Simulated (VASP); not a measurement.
# CH₂IBr: anharmonic free energy of a molecule in internal coordinates

CH₂IBr, molecule in box, 5 atoms in the cell. PBE, thermodynamic integration from a harmonic reference in internal coordinates; PAW potentials Br, C, I, H (PBE set).

Temperature (K): 300; Time per coupling point (ps): 150; Force field (from an earlier run): trained on the fly.

## Input

INCAR.step1:
```
SYSTEM = H2CIBr
ANDERSEN_PROB = 0.014 ; ENCUT = 400
IBRION = 0 ; ISIF = 2
ISMEAR = 0 ; ISYM = 0
LCHARG = .False. ; LWAVE = .False.
MDALGO = 1 ; ML_LMLFF = .True.
ML_MODE = run ; ML_OUTBLOCK = 10
NSW = 214290 ; NWRITE = 0
POTIM = 0.7 ; PREC = Normal
RANDOM_SEED = 693546 0 0 ; SIGMA = 0.05
TEBEG = 300 ; TILAMBDA = 0.019855
```

INCAR.step2, as INCAR.step1 but for:
```
- RANDOM_SEED = 693546 0 0
- TILAMBDA = 0.019855
+ RANDOM_SEED = 926688 0 0
+ TILAMBDA = 0.101667
```

INCAR.step3 to INCAR.step8 change the same tags again: RANDOM_SEED = 334207 0 0, 874027 0 0, 340382 0 0, 729212 0 0, 662181 0 0, 792139 0 0; TILAMBDA = 0.237234, 0.408283, 0.591717, 0.762766, 0.898333, 0.980145.

KPOINTS:
```
k-points
0
Gamma
  1 1 1
```

ICONST:
```
R 1 2 3
R 2 3 3
R 2 4 3
R 2 5 3
A 1 2 3 3
A 1 2 4 3
A 1 2 5 3
A 3 2 4 3
A 3 2 5 3
A 4 2 5 3
```

POSCAR:
```
H2CIBr
   1.00000000000000
     9.5000000000000000    0.0000000000000000    0.0000000000000000
     0.0000000000000000    8.0000000000000000    0.0000000000000000
     0.0000000000000000    0.0000000000000000    8.5000000000000000
  Br              C               I               H
     1     1     1     2
Direct
     0.3124525693090738    0.6007116324791492    0.6107767866569849
     0.5127347962611971    0.5918940626806074    0.6543274921479472
     0.5985812388168915    0.3447019216759923    0.6753540335257161
     0.5308281449136659    0.6549435914096754    0.7666182124014618
     0.5672625646808642    0.6526324004764114    0.5566154759983430
```

Commands (each step's output is kept before the next begins):
```
cat potpaw_PBE.64/Br/POTCAR potpaw_PBE.64/C/POTCAR potpaw_PBE.64/I/POTCAR potpaw_PBE.64/H/POTCAR > POTCAR
cp ../ML_FF ML_FF
cp ../HESSEMAT HESSEMAT
cp ../POSCAR.min POSCAR
cp INCAR.step1 INCAR
mpirun -np 4 vasp_gam > vasp.out
cp ../POSCAR.min POSCAR
cp INCAR.step2 INCAR
mpirun -np 4 vasp_gam > vasp.out
cp ../POSCAR.min POSCAR
cp INCAR.step3 INCAR
mpirun -np 4 vasp_gam > vasp.out
cp ../POSCAR.min POSCAR
cp INCAR.step4 INCAR
mpirun -np 4 vasp_gam > vasp.out
cp ../POSCAR.min POSCAR
cp INCAR.step5 INCAR
mpirun -np 4 vasp_gam > vasp.out
cp ../POSCAR.min POSCAR
cp INCAR.step6 INCAR
mpirun -np 4 vasp_gam > vasp.out
cp ../POSCAR.min POSCAR
cp INCAR.step7 INCAR
mpirun -np 4 vasp_gam > vasp.out
cp ../POSCAR.min POSCAR
cp INCAR.step8 INCAR
mpirun -np 4 vasp_gam > vasp.out
```

## Result

- Anharmonic free energy (meV a molecule): 19.9
- Standard error (meV a molecule): 0.60

Integrand over the coupling parameter:

| Lambda | Weight | Integrand (meV/atom) | Standard error |
|---|---|---|---|
| 0.0199 | 0.0506 | 5.00 | 0.39 |
| 0.1017 | 0.1112 | 4.75 | 0.42 |
| 0.2372 | 0.1569 | 4.81 | 0.33 |
| 0.4083 | 0.1813 | 3.94 | 0.15 |
| 0.5917 | 0.1813 | 3.57 | 0.27 |
| 0.7628 | 0.1569 | 3.49 | 0.21 |
| 0.8983 | 0.1112 | 2.99 | 0.58 |
| 0.9801 | 0.0506 | 4.09 | 0.56 |

ICONST:
```
R 1 2 3
R 2 3 3
R 2 4 3
R 2 5 3
A 1 2 3 3
A 1 2 4 3
A 1 2 5 3
A 3 2 4 3
A 3 2 5 3
A 4 2 5 3
```

REPORT:
```
TILAMBDA =  0.98014500
                MDALGO =   1
         ANDERSEN_PROB =  0.01400000
               SCALING =       0
                 CNEXP =     9.000   14.000
           RANDOM_SEED =            792139                0                0

   original number of atomic DOF:         12
   number of independent constraints:      0
   number of active DOF:                  12

  Atomic velocities initialized by STEP_tb

========================================
         MD step No.      10
========================================

  >Thermodynamic Integration
              E(lambda=0)       E(lambda=1)         E(1)-E(0)
   e_ti>   -0.18930421E+02   -0.18933773E+02   -0.33525688E-02

  >Harmonic_coord
   hc> R          1.94710         1.93964
   hc> R          2.16316         2.14656
   hc> R          1.08998         1.09315
   hc> R          1.13495         1.09282
   hc> A          2.00319         2.00654
   hc> A          1.78850         1.87979
   hc> A          1.93202         1.87944
   hc> A          1.97477         1.86779
   hc> A          1.85349         1.86796
   hc> A          1.91231         1.96481

  >Energies
[... 20 lines left out ...]

  >Harmonic_coord
   hc> R          1.95367         1.93964
   hc> R          2.13837         2.14656
   hc> R          1.16332         1.09315
   hc> R          1.14196         1.09282
   hc> A          1.87341         2.00654
   hc> A          1.86376         1.87979
   hc> A          1.96475         1.87944
   hc> A          2.08367         1.86779
   hc> A          1.76893         1.86796
   hc> A          1.91106         1.96481

  >Energies
                    E_tot             E_pot             E_kin               EPS                ES
   e_b>   -0.18493209E+02   -0.18725839E+02    0.23262922E+00    0.00000000E+00    0.00000000E+00

  >Temperature
               T_sim     T_inst
   tmprt>    300.000    449.922

  >Thermostat, num. of collisions:                1

           RANDOM_SEED =            792139           785915                8
```

REPORT.step1:
```
TILAMBDA =  0.01985500
                MDALGO =   1
         ANDERSEN_PROB =  0.01400000
               SCALING =       0
                 CNEXP =     9.000   14.000
           RANDOM_SEED =            693546                0                0

   original number of atomic DOF:         12
   number of independent constraints:      0
   number of active DOF:                  12

  Atomic velocities initialized by STEP_tb

========================================
         MD step No.      10
========================================

  >Thermodynamic Integration
              E(lambda=0)       E(lambda=1)         E(1)-E(0)
   e_ti>   -0.18969338E+02   -0.18969795E+02   -0.45675964E-03

  >Harmonic_coord
   hc> R          1.95329         1.93964
   hc> R          2.14585         2.14656
   hc> R          1.08684         1.09315
   hc> R          1.09343         1.09282
   hc> A          1.99292         2.00654
   hc> A          1.93650         1.87979
   hc> A          1.84966         1.87944
   hc> A          1.90674         1.86779
   hc> A          1.76907         1.86796
   hc> A          2.00510         1.96481

  >Energies
[... 20 lines left out ...]

  >Harmonic_coord
   hc> R          1.91139         1.93964
   hc> R          2.10872         2.14656
   hc> R          1.07553         1.09315
   hc> R          1.13282         1.09282
   hc> A          2.03745         2.00654
   hc> A          1.86731         1.87979
   hc> A          1.82236         1.87944
   hc> A          1.85008         1.86779
   hc> A          1.88745         1.86796
   hc> A          2.00557         1.96481

  >Energies
                    E_tot             E_pot             E_kin               EPS                ES
   e_b>   -0.18677089E+02   -0.18913300E+02    0.23621065E+00    0.00000000E+00    0.00000000E+00

  >Temperature
               T_sim     T_inst
   tmprt>    300.000    456.849

  >Thermostat, num. of collisions:                0

           RANDOM_SEED =            693546           785915                8
```

REPORT.step2:
```
TILAMBDA =  0.10166700
                MDALGO =   1
         ANDERSEN_PROB =  0.01400000
               SCALING =       0
                 CNEXP =     9.000   14.000
           RANDOM_SEED =            926688                0                0

   original number of atomic DOF:         12
   number of independent constraints:      0
   number of active DOF:                  12

  Atomic velocities initialized by STEP_tb

========================================
         MD step No.      10
========================================

  >Thermodynamic Integration
              E(lambda=0)       E(lambda=1)         E(1)-E(0)
   e_ti>   -0.18946421E+02   -0.18947759E+02   -0.13383934E-02

  >Harmonic_coord
   hc> R          1.91460         1.93964
   hc> R          2.18256         2.14656
   hc> R          1.09985         1.09315
   hc> R          1.11437         1.09282
   hc> A          1.96968         2.00654
   hc> A          1.94948         1.87979
   hc> A          1.84951         1.87944
   hc> A          1.77448         1.86779
   hc> A          1.85308         1.86796
   hc> A          2.06817         1.96481

  >Energies
[... 20 lines left out ...]

  >Harmonic_coord
   hc> R          1.91891         1.93964
   hc> R          2.17594         2.14656
   hc> R          1.08124         1.09315
   hc> R          1.09143         1.09282
   hc> A          1.99711         2.00654
   hc> A          1.92381         1.87979
   hc> A          1.85947         1.87944
   hc> A          1.89356         1.86779
   hc> A          1.83215         1.86796
   hc> A          1.95706         1.96481

  >Energies
                    E_tot             E_pot             E_kin               EPS                ES
   e_b>   -0.18926377E+02   -0.18981966E+02    0.55589337E-01    0.00000000E+00    0.00000000E+00

  >Temperature
               T_sim     T_inst
   tmprt>    300.000    107.514

  >Thermostat, num. of collisions:                0

           RANDOM_SEED =            926688           785915                8
```

REPORT.step3:
```
TILAMBDA =  0.23723400
                MDALGO =   1
         ANDERSEN_PROB =  0.01400000
               SCALING =       0
                 CNEXP =     9.000   14.000
           RANDOM_SEED =            334207                0                0

   original number of atomic DOF:         12
   number of independent constraints:      0
   number of active DOF:                  12

  Atomic velocities initialized by STEP_tb

========================================
         MD step No.      10
========================================

  >Thermodynamic Integration
              E(lambda=0)       E(lambda=1)         E(1)-E(0)
   e_ti>   -0.18954206E+02   -0.18953890E+02    0.31590783E-03

  >Harmonic_coord
   hc> R          1.93896         1.93964
   hc> R          2.11899         2.14656
   hc> R          1.09484         1.09315
   hc> R          1.08469         1.09282
   hc> A          2.04196         2.00654
   hc> A          1.77597         1.87979
   hc> A          1.97322         1.87944
   hc> A          1.87939         1.86779
   hc> A          1.81257         1.86796
   hc> A          1.98545         1.96481

  >Energies
[... 20 lines left out ...]

  >Harmonic_coord
   hc> R          1.90366         1.93964
   hc> R          2.09588         2.14656
   hc> R          1.09333         1.09315
   hc> R          1.09659         1.09282
   hc> A          2.03466         2.00654
   hc> A          1.80307         1.87979
   hc> A          1.95224         1.87944
   hc> A          1.95324         1.86779
   hc> A          1.78022         1.86796
   hc> A          1.94562         1.96481

  >Energies
                    E_tot             E_pot             E_kin               EPS                ES
   e_b>   -0.18839568E+02   -0.18903030E+02    0.63461965E-01    0.00000000E+00    0.00000000E+00

  >Temperature
               T_sim     T_inst
   tmprt>    300.000    122.740

  >Thermostat, num. of collisions:                0

           RANDOM_SEED =            334207           785916                8
```

REPORT.step4:
```
TILAMBDA =  0.40828300
                MDALGO =   1
         ANDERSEN_PROB =  0.01400000
               SCALING =       0
                 CNEXP =     9.000   14.000
           RANDOM_SEED =            874027                0                0

   original number of atomic DOF:         12
   number of independent constraints:      0
   number of active DOF:                  12

  Atomic velocities initialized by STEP_tb

========================================
         MD step No.      10
========================================

  >Thermodynamic Integration
              E(lambda=0)       E(lambda=1)         E(1)-E(0)
   e_ti>   -0.18877348E+02   -0.18882243E+02   -0.48944890E-02

  >Harmonic_coord
   hc> R          1.93379         1.93964
   hc> R          2.13579         2.14656
   hc> R          1.10878         1.09315
   hc> R          1.09433         1.09282
   hc> A          2.01841         2.00654
   hc> A          1.82063         1.87979
   hc> A          1.81596         1.87944
   hc> A          2.03867         1.86779
   hc> A          1.95668         1.86796
   hc> A          1.78561         1.96481

  >Energies
[... 20 lines left out ...]

  >Harmonic_coord
   hc> R          1.95873         1.93964
   hc> R          2.18570         2.14656
   hc> R          1.10416         1.09315
   hc> R          1.08770         1.09282
   hc> A          1.93351         2.00654
   hc> A          1.77638         1.87979
   hc> A          1.83970         1.87944
   hc> A          1.88971         1.86779
   hc> A          2.01688         1.86796
   hc> A          1.99189         1.96481

  >Energies
                    E_tot             E_pot             E_kin               EPS                ES
   e_b>   -0.18837986E+02   -0.18906708E+02    0.68722436E-01    0.00000000E+00    0.00000000E+00

  >Temperature
               T_sim     T_inst
   tmprt>    300.000    132.914

  >Thermostat, num. of collisions:                0

           RANDOM_SEED =            874027           785915                8
```

REPORT.step5:
```
TILAMBDA =  0.59171700
                MDALGO =   1
         ANDERSEN_PROB =  0.01400000
               SCALING =       0
                 CNEXP =     9.000   14.000
           RANDOM_SEED =            340382                0                0

   original number of atomic DOF:         12
   number of independent constraints:      0
   number of active DOF:                  12

  Atomic velocities initialized by STEP_tb

========================================
         MD step No.      10
========================================

  >Thermodynamic Integration
              E(lambda=0)       E(lambda=1)         E(1)-E(0)
   e_ti>   -0.18962851E+02   -0.18963134E+02   -0.28309957E-03

  >Harmonic_coord
   hc> R          1.94375         1.93964
   hc> R          2.12599         2.14656
   hc> R          1.12051         1.09315
   hc> R          1.08705         1.09282
   hc> A          2.02378         2.00654
   hc> A          1.95558         1.87979
   hc> A          1.82643         1.87944
   hc> A          1.79981         1.86779
   hc> A          1.91688         1.86796
   hc> A          1.94445         1.96481

  >Energies
[... 20 lines left out ...]

  >Harmonic_coord
   hc> R          1.88352         1.93964
   hc> R          2.06216         2.14656
   hc> R          1.11197         1.09315
   hc> R          1.08038         1.09282
   hc> A          2.05155         2.00654
   hc> A          1.83551         1.87979
   hc> A          1.87386         1.87944
   hc> A          1.84641         1.86779
   hc> A          1.91293         1.86796
   hc> A          1.94256         1.96481

  >Energies
                    E_tot             E_pot             E_kin               EPS                ES
   e_b>   -0.18703877E+02   -0.18841034E+02    0.13715694E+00    0.00000000E+00    0.00000000E+00

  >Temperature
               T_sim     T_inst
   tmprt>    300.000    265.272

  >Thermostat, num. of collisions:                0

           RANDOM_SEED =            340382           785915                8
```

REPORT.step6:
```
TILAMBDA =  0.76276600
                MDALGO =   1
         ANDERSEN_PROB =  0.01400000
               SCALING =       0
                 CNEXP =     9.000   14.000
           RANDOM_SEED =            729212                0                0

   original number of atomic DOF:         12
   number of independent constraints:      0
   number of active DOF:                  12

  Atomic velocities initialized by STEP_tb

========================================
         MD step No.      10
========================================

  >Thermodynamic Integration
              E(lambda=0)       E(lambda=1)         E(1)-E(0)
   e_ti>   -0.18920035E+02   -0.18918907E+02    0.11282520E-02

  >Harmonic_coord
   hc> R          1.90872         1.93964
   hc> R          2.14841         2.14656
   hc> R          1.07926         1.09315
   hc> R          1.09982         1.09282
   hc> A          2.01543         2.00654
   hc> A          1.95689         1.87979
   hc> A          1.83841         1.87944
   hc> A          1.82466         1.86779
   hc> A          1.73381         1.86796
   hc> A          2.09121         1.96481

  >Energies
[... 20 lines left out ...]

  >Harmonic_coord
   hc> R          1.93252         1.93964
   hc> R          2.12822         2.14656
   hc> R          1.10627         1.09315
   hc> R          1.13299         1.09282
   hc> A          2.06098         2.00654
   hc> A          1.94912         1.87979
   hc> A          1.76990         1.87944
   hc> A          1.91280         1.86779
   hc> A          1.83446         1.86796
   hc> A          1.92509         1.96481

  >Energies
                    E_tot             E_pot             E_kin               EPS                ES
   e_b>   -0.18743580E+02   -0.18862782E+02    0.11920135E+00    0.00000000E+00    0.00000000E+00

  >Temperature
               T_sim     T_inst
   tmprt>    300.000    230.544

  >Thermostat, num. of collisions:                0

           RANDOM_SEED =            729212           785916                8
```

REPORT.step7:
```
TILAMBDA =  0.89833300
                MDALGO =   1
         ANDERSEN_PROB =  0.01400000
               SCALING =       0
                 CNEXP =     9.000   14.000
           RANDOM_SEED =            662181                0                0

   original number of atomic DOF:         12
   number of independent constraints:      0
   number of active DOF:                  12

  Atomic velocities initialized by STEP_tb

========================================
         MD step No.      10
========================================

  >Thermodynamic Integration
              E(lambda=0)       E(lambda=1)         E(1)-E(0)
   e_ti>   -0.18948130E+02   -0.18947916E+02    0.21452265E-03

  >Harmonic_coord
   hc> R          1.90634         1.93964
   hc> R          2.16630         2.14656
   hc> R          1.10462         1.09315
   hc> R          1.11827         1.09282
   hc> A          2.03369         2.00654
   hc> A          1.92654         1.87979
   hc> A          1.83659         1.87944
   hc> A          1.85178         1.86779
   hc> A          1.94468         1.86796
   hc> A          1.86511         1.96481

  >Energies
[... 20 lines left out ...]

  >Harmonic_coord
   hc> R          1.98240         1.93964
   hc> R          2.18414         2.14656
   hc> R          1.08057         1.09315
   hc> R          1.10748         1.09282
   hc> A          2.07309         2.00654
   hc> A          1.74768         1.87979
   hc> A          1.88103         1.87944
   hc> A          1.88547         1.86779
   hc> A          1.90114         1.86796
   hc> A          1.97419         1.96481

  >Energies
                    E_tot             E_pot             E_kin               EPS                ES
   e_b>   -0.18784045E+02   -0.18917350E+02    0.13330464E+00    0.00000000E+00    0.00000000E+00

  >Temperature
               T_sim     T_inst
   tmprt>    300.000    257.821

  >Thermostat, num. of collisions:                0

           RANDOM_SEED =            662181           785916                8
```

Limits: ML_FF is the force field of an earlier training run on this subject; POSCAR.min is its relaxed minimum; HESSEMAT holds the Hessian at that minimum; the nuclei move classically; forces come from a force field fitted to DFT on this subject alone; the box is small, so the result also holds how the molecule's energy changes with its orientation towards its periodic images, which isn't anharmonicity.

VASP 6.6.1 took 1290 s on 4 cores (Intel Xeon 6975P-C (Granite Rapids)), a shared host.
